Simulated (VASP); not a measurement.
Data:

```
CELL_PARAMETERS angstrom
      3.81667     0.00000     0.00000
      0.00000     5.39759     0.00000
      0.00000     0.00000    26.41562
ATOMIC_POSITIONS crystal
  Ce 0.00000 0.00000 0.32441
  Ce 0.50000 0.50000 0.38722
  Ce 0.00000 0.00000 0.46538
  Ce 0.50000 0.50000 0.53462
  Ce 0.00000 0.00000 0.61278
  Ce 0.50000 0.50000 0.67559
  O  0.50000 0.23628 0.31942
  O  0.00000 0.24885 0.39099
  O  0.00000 0.75115 0.39099
  O  0.50000 0.76372 0.31942
  O  0.50000 0.25018 0.46343
  O  0.00000 0.24982 0.53657
  O  0.00000 0.75018 0.53657
  O  0.50000 0.74982 0.46343
  O  0.50000 0.25115 0.60901
  O  0.00000 0.26372 0.68058
  O  0.00000 0.73628 0.68058
  O  0.50000 0.74885 0.60901
```

The numbers are results of PBEsol GGA, VASP's PBE PAW potentials (set 64) (plane waves; VASP), not measurements. Numerical set-up: PREC = Normal, LREAL = Auto, EDIFF = 1E-5, 450 eV cut-off, 5×4×1 Γ-centred mesh, Gaussian smearing of 0.050 eV, potentials Ce O.

The cell is held fixed, so the Pulay error of the stress at this cut-off affects only the pressures, not the volume.

Problem. The ions are relaxed. Give the cell that the relaxation ends in.

Solution. 
```
CELL_PARAMETERS angstrom
      3.81667     0.00000     0.00000
      0.00000     5.39759     0.00000
      0.00000     0.00000    26.41562
ATOMIC_POSITIONS crystal
  Ce 0.00000 0.00000 0.32543
  Ce 0.50000 0.50000 0.38777
  Ce 0.00000 0.00000 0.46568
  Ce 0.50000 0.50000 0.53432
  Ce 0.00000 0.00000 0.61223
  Ce 0.50000 0.50000 0.67457
  O  0.50000 0.23687 0.32036
  O  0.00000 0.24898 0.39148
  O  0.00000 0.75102 0.39148
  O  0.50000 0.76313 0.32036
  O  0.50000 0.24970 0.46353
  O  0.00000 0.25030 0.53647
  O  0.00000 0.74970 0.53647
  O  0.50000 0.75030 0.46353
  O  0.50000 0.25102 0.60852
  O  0.00000 0.26313 0.67964
  O  0.00000 0.73687 0.67964
  O  0.50000 0.74898 0.60852
```

The course of the relaxation, with the cell held fixed. Step 1 is left out, since its electronic self-consistency was not reached and its energy and forces mean nothing.

```tsv
step	E(σ→0) (eV)	max force (eV/Å)	pressure (GPa)	volume (Å³)
2	-162.2122	1.597	-1.27	544.18
3	-162.3344	0.600	-1.58	544.18
4	-162.3512	0.332	-1.65	544.18
5	-162.3617	0.141	-1.74	544.18
6	-162.3625	0.107	-1.76	544.18
7	-162.3625	0.102	-1.77	544.18
8	-162.3649	0.087	-1.71	544.18
9	-162.3653	0.085	-1.67	544.18
10	-162.3669	0.054	-1.66	544.18
11	-162.3668	0.055	-1.63	544.18
12	-162.3670	0.052	-1.61	544.18
13	-162.3670	0.054	-1.60	544.18
14	-162.3680	0.063	-1.56	544.18
15	-162.3689	0.102	-1.48	544.18
16	-162.3700	0.033	-1.45	544.18
17	-162.3703	0.041	-1.43	544.18
18	-162.3710	0.068	-1.44	544.18
19	-162.3707	0.032	-1.42	544.18
20	-162.3707	0.035	-1.42	544.18
21	-162.3707	0.036	-1.42	544.18
22	-162.3709	0.020	-1.39	544.18
```

The cell is a thin slab with vacuum, built from CeO2 (fluorite): (110) face. The run is not spin-polarised, so no magnetic state was tried.
